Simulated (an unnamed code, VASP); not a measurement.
# TlOsBr3 in two plane-wave programs, part 2 of 2

Wanted: the spread between two codes on one cell, functional and k mesh. The cell is generated by rule, not measured, and may not be a known phase. The cell is taken from a series of runs on this material, whose earlier steps may have relaxed, scaled, displaced or heated it; both programs get it as it stands.

VASP 6.6.1 and the unnamed code.

So far: Starting point; VASP: relaxation of cell and atoms, PBEsol.

The structure was built from a prototype and need not be the compound's stable phase.

### Step 3. The unnamed code: relaxation of cell and atoms, PBEsol

Level of this step: the unnamed code beside VASP: Kohn-Sham DFT, plane waves, PBEsol (unnamed code).

The unnamed code runs on its default PAW (the set named soft_2) files.

The same cell, functional, mesh and smearing now go to the unnamed code, which takes its cutoff from its data sets.

input.yaml

```yaml
crystal:
  lattice:
    - [5.6628, 0.0, 0.0]
    - [0.0, 5.6628, 0.0]
    - [0.0, 0.0, 5.6628]
  atoms:
    - { symbol: Tl, position: [0.0, 0.0, 0.0] }
    - { symbol: Os, position: [0.5, 0.5, 0.5] }
    - { symbol: Br, position: [0.5, 0.5, 0.0] }
    - { symbol: Br, position: [0.5, 0.0, 0.5] }
    - { symbol: Br, position: [0.0, 0.5, 0.5] }
kpoints:
  mp_grid: { grid: [4, 4, 4] }
hamiltonian:
  xc: pbesol
scf:
  occupations: { method: fermi_dirac, width: 0.02 }
relax:
  f_tol: 0.01
  max_steps: 80
  cell: {}
```

Started as:

```bash
> dft run input.yaml --threads 4 --pin off --max-ram 9216MiB --backend cpu --events-out ev --progress --plain --runs-dir out
```

Numbers of over 12 decimals in the logs are rounded to 6 here.

Log:

```text
Engine: dft, x86_64-unknown-linux-gnu
Pseudopotentials: kind: paw
Pseudopotential: Tl, paw, valence charge 13, recommended cutoff 420 eV (normal), Tl.paw
Pseudopotential: Os, paw, valence charge 16, recommended cutoff 420 eV (normal), Os.paw
Pseudopotential: Br, paw, valence charge 7, recommended cutoff 420 eV (normal), Br.paw
Functional definition: PBEsol
  exchange = pbesol_x
  correlation = pbesol_c
Crystal: 5 atoms, lattice volume = 181.591 Å³
Basis set: ecut = 420 eV, 3575 PW (Γ), exchange–correlation on 80×80×80 points (8 copies of the dense FFT grid, shifted against one another)
Bands: 30, of which v1, the nominal top of the filled ones, is band 25 counted from 1 (24 counted from 0)
Symmetry: 48 space group operations
Space group: Pm-3m (ITA 221), of the structure as read, at distance tolerance 5.7e-5 Å
k-points: 10 of 64
Non-local potential: Tl, projectors of the file, l = 0: 2, l = 1: 2, l = 2: 2, l = 3: 1
Non-local potential: Os, projectors of the file, l = 0: 3, l = 1: 2, l = 2: 2, l = 3: 1
Non-local potential: Br, projectors of the file, l = 0: 2, l = 1: 2, l = 2: 2
PAW form: soft (Blöchl's): semilocal exchange-correlation on the pseudo side does not see the compensation charge
PAW frozen core: Tl, regenerated for the run's functional, and the local potential with it (the file was generated under x = pbe(κ = 0.804, μ = 0.219515), c = pbe(β = 0.066725))
PAW frozen core: Os, regenerated for the run's functional, and the local potential with it (the file was generated under x = pbe(κ = 0.804, μ = 0.219515), c = pbe(β = 0.066725))
PAW frozen core: Br, regenerated for the run's functional, and the local potential with it (the file was generated under x = pbe(κ = 0.804, μ = 0.219515), c = pbe(β = 0.066725))
PAW one-centre angular grid: Tl, 590 points (default); XC on 64 Gauss nodes
PAW one-centre angular grid: Os, 590 points (default); XC on 64 Gauss nodes
PAW one-centre angular grid: Br, 110 points (default); XC on 64 Gauss nodes
Initial density: superposition of atomic densities (neutral atoms: chi_scale 0, normalization atom), corrected by the library's trained network
Initial wavefunctions: pseudopotential atomic-orbital guess
Functional: x = pbesol(κ = 0.804, μ = 0.123457), c = pbesol(β = 0.046)
SCF iter   1: F=—  HF=-30753.672357 eV  |F-HF|=—  |Δ(HF+E_count)|=         —  Δρ=1.18e-2  dr2=1.36e-1  ethr=1.77e-3  ⟨swp⟩=7.5  Hψ=1330  notcnv=0
preconditioner: auto → LDOS  [metal: Δε(μ)=0.027 eV  Ē_g=8.302 eV  σ=0.020 eV  W_gap=0.33  n_scr=26 (ndim 8)  ℏωp=17.9 eV  f_vac=0.042  D(μ)=14.20/eV (n_scr^D=170)  β→1.0]
SCF iter   2: F=—  HF=-30753.652047 eV  |F-HF|=—  |Δ(HF+E_count)|=   2.03e-2  Δρ=2.74e-3  dr2=1.32e-2  ethr=2.73e-4  ⟨swp⟩=2.2  Hψ=550  notcnv=0  defer=4
SCF iter   3: F=—  HF=-30753.650622 eV  |F-HF|=—  |Δ(HF+E_count)|=   1.43e-3  Δρ=1.68e-3  dr2=1.13e-2  ethr=2.65e-5  ⟨swp⟩=2.0  Hψ=550  notcnv=0  defer=4
SCF iter   4: F=—  HF=-30753.649456 eV  |F-HF|=—  |Δ(HF+E_count)|=   1.17e-3  Δρ=1.18e-3  dr2=5.80e-3  ethr=2.26e-5  ⟨swp⟩=2.0  Hψ=521  notcnv=0  defer=4
SCF iter   5: F=—  HF=-30753.648707 eV  |F-HF|=—  |Δ(HF+E_count)|=   7.48e-4  Δρ=8.24e-4  dr2=2.30e-3  ethr=1.16e-5  ⟨swp⟩=1.9  Hψ=445  notcnv=0  defer=4
SCF iter   6: F=—  HF=-30753.648336 eV  |F-HF|=—  |Δ(HF+E_count)|=   3.71e-4  Δρ=4.09e-4  dr2=5.95e-4  ethr=4.61e-6  ⟨swp⟩=2.1  Hψ=464  notcnv=0  defer=4
SCF iter   7: F=—  HF=-30753.648269 eV  |F-HF|=—  |Δ(HF+E_count)|=   6.74e-5  Δρ=4.26e-5  dr2=1.98e-6  ethr=1.19e-6  ⟨swp⟩=2.0  Hψ=376  notcnv=0  defer=4
SCF iter   8: F=—  HF=-30753.648240 eV  |F-HF|=—  |Δ(HF+E_count)|=   2.90e-5  Δρ=9.06e-6  dr2=1.23e-7  ethr=3.95e-9  ⟨swp⟩=2.0  Hψ=546  notcnv=0  defer=4
SCF iter   9: F=-30753.648240 eV  HF=-30753.648240 eV  |F-HF|=2.84e-9  |Δ(HF+E_count)|=   2.09e-8  Δρ=1.81e-6  dr2=6.54e-9  ethr=2.00e-10  ⟨swp⟩=4.7  Hψ=1081  notcnv=0
SCF 1 converged in 9 iterations: F = -30753.648240 eV  dr2 = 6.54e-9
  greatest PAW one-centre occupation: 1.000 electrons in one spin orbital (limit 2), on the Os atom at site 1 (counted from 0), in its partial waves of l = 0
relax step   1: F+E_penalty+E_count = -30753.64823986 eV  Δ(F+E_penalty+E_count) = +0.000e0 eV  max|allowed force component| = 1.044e-28 eV/Å  Δτ_max = 0.0000 Å  P = -8.279 GPa  Ω = 181.591 Å³  (9 SCF iters, dr2 threshold 1.00e-7 eV, accepted)
[...]
relax step   4: F+E_penalty+E_count = -30755.51895806 eV  Δ(F+E_penalty+E_count) = -1.568e-2 eV  max|allowed force component| = 2.225e-29 eV/Å  Δτ_max = 0.0000 Å  P = +0.919 GPa  Ω = 127.577 Å³  energy of the carried Pulay correction = +6.091e-3 eV  (6 SCF iters, dr2 threshold 5.00e-7 eV, accepted)
[...]
relax step   5: F+E_penalty+E_count = -30755.52414125 eV  Δ(F+E_penalty+E_count) = -5.183e-3 eV  max|allowed force component| = 1.728e-29 eV/Å  Δτ_max = 0.0000 Å  P = -0.070 GPa  Ω = 129.680 Å³  energy of the carried Pulay correction = +5.814e-3 eV  (5 SCF iters, dr2 threshold 5.00e-7 eV, accepted)
[...]
relax step   6: F+E_penalty+E_count = -30755.52419497 eV  Δ(F+E_penalty+E_count) = -5.373e-5 eV  max|allowed force component| = 3.015e-29 eV/Å  Δτ_max = 0.0000 Å  P = -0.002 GPa  Ω = 129.530 Å³  energy of the carried Pulay correction = +5.834e-3 eV  (5 SCF iters, dr2 threshold 1.22e-8 eV, accepted)
[...]
relax step   7: F+E_penalty+E_count = -30755.51840482 eV  Δ(F+E_penalty+E_count) = +5.790e-3 eV  max|allowed force component| = 3.977e-30 eV/Å  Δτ_max = 0.0000 Å  P = -0.012 GPa  Ω = 129.530 Å³  stress off target by 1.16e-2 GPa  SCF on the basis re-selected at this cell (its energy is not comparable with the rows above)  (6 SCF iters)
basis re-selected at this cell: Δ(F+E_penalty+E_count) = +5.790e-3 eV, ΔP = -0.009 GPa vs the last step (what re-selecting the basis moved, of the pressure what is left beyond the Pulay correction that the steps carried, after the strain that the cell walked since its last selection, with what the two solves' SCF thresholds leave and, on support functions, any second-order correction that the steps lacked; it is no measure of the basis error at this ecutwfc). The dense FFT grid was sized anew with the basis: this SCF ran on 36×36×36 points, the steps before it on 40×40×40, so part of this shift can come from that change (see relax.cell in the input reference). [rest of the remark cut]
SCF converged after 6 iterations
Free energy (F): -30755.518405 eV
Harris-Foulkes:  -30755.518405 eV  (|F-HF|=7.28e-12)
Internal energy: -30755.506850 eV  (E = F + TS)
E sigma→0 (E₀):  -30755.512628 eV
Entropy (-TS):   -0.011555 eV (-2.311 meV/atom)
Fermi energy:    8.232899 eV
--- Per-component energies (eV) ---
  E_band       = -330.685290
  E_kinetic    = 1300.945490
  E_local      = -3560.305716  (includes V_loc(G=0)·N_el)
  E_nonlocal   = 532.722643
  E_hartree    = 1325.441185
  E_xc         = -1277.414097
  E_vxc        = -735.821555  (∫ρ·V_xc dr)
  E_paw        = -25505.318780  (= ΣΔE_a)
  E_vpaw       = -519.108490  (= ΣTr[D̂ρ^β])
  E_aug_tail   = -0.000046  (compensation charges beyond the density's cutoff)
  E_ewald      = -3572.140538
  E_core_change = 0.563009  (= ΣΔE_core)
  E_smearing   = -0.011555  (= −TS)
  E_closure    = -0.000000  (closes the sum)
  Σ components = -30755.518405   (vs F -30755.518405, Δ=0.00e0)
--- Forces (eV/Å), atoms counted from 1 ---
  atom   1  Tl    -0.00000000    -0.00000000    -0.00000000
  atom   2  Os     0.00000000     0.00000000     0.00000000
  atom   3  Br     0.00000000     0.00000000     0.00000000
  atom   4  Br    -0.00000000    -0.00000000    -0.00000000
  atom   5  Br    -0.00000000     0.00000000     0.00000000
  max |Σ_I F_I| component: 3.78e-30 eV/Å
--- Stress (GPa, compression-positive) ---
       -0.011559       0.000000      -0.000000
        0.000000      -0.011559       0.000000
       -0.000000       0.000000      -0.011559
  P = ⅓ Tr σ = -0.0116 GPa (-0.116 kbar)
--- Relaxed structure (6 steps of the walk, 6 accepted, 1 SCFs on fresh bases) ---
  F+E_penalty+E_count = -30755.51840482 eV   max|allowed force component| = 3.977e-30 eV/Å   (the final SCF, on the basis selected at the relaxed cell)
  cell:  # Å, volume = 129.5297 Å³
    - [5.059680, 0, 0]
    - [0, 5.059680, 0]
    - [0, 0, 5.059680]
  atoms:
    - { symbol: Tl, position: [0, 0, 0] }
    - { symbol: Os, position: [0.5, 0.5, 0.5] }
    - { symbol: Br, position: [0.5, 0.5, 0] }
    - { symbol: Br, position: [0.5, 0, 0.5] }
    - { symbol: Br, position: [0, 0.5, 0.5] }
```

Wall time 11 s (4 threads of Intel Xeon Platinum 8259CL at 2.50GHz (Skylake/Cascade Lake), shared host); peak memory 0.59 GiB.

Reading the cycles: dr2 is the Hartree energy of the density residual (eV), the measure of convergence; HF is the Harris–Foulkes estimate of the energy, which meets the free energy F at convergence.

### Step 4. Side by side

Known differences besides the potentials themselves: the data sets hold 50 valence electrons in the unnamed code (on its default PAW (the set named soft_2) files) and 42 in VASP; the cutoff is 420 eV in the unnamed code and 600 eV in VASP; the unnamed code makes its cores anew for this functional, VASP keeps those of its PBE data sets; the unnamed code adds a Pulay correction to the stress that steers its cell, VASP none. Total energies have different zeros and are not compared.

Compared:

```
                                         quantity  unnamed   VASP  difference
                                      volume (Å³)  129.53  130.05     -0.40 %
edge a after relaxation, in the typed setting (Å)   5.060   5.066     -0.13 %
```

### Step 5. Outcome

```json
{"difference in volume (relaxation of cell and atoms, PBEsol)": "-0.40 %"}
```

In words: The difference in volume is -0.40 % (relaxation of cell and atoms, PBEsol), within the 1.2 % picked in this series as the mark of a large difference, as far as the stopping tolerances let one tell. The data sets hold unlike numbers of valence electrons (50 in the unnamed code and 42 in VASP), so part of the differences may come from the potentials. Such differences can come from data sets, numerical settings and the points named under the comparisons, not from the functional's error against experiment.

[Lines on the potential files, build, host, timing and source positions are cut from VASP's logs without a mark.]

[Logs are printed without paths, hosts, clocks, repeated set-up lines and the standing remarks that a program may print on its own settings, such as how far it seeks lower states.]

[Hosts, paths, dates, database ids (printed as entryN), source tags and the programs' standing remarks are cut or masked in the printed files.]

[VASP runs that did not converge can be left out without a line of their own.]
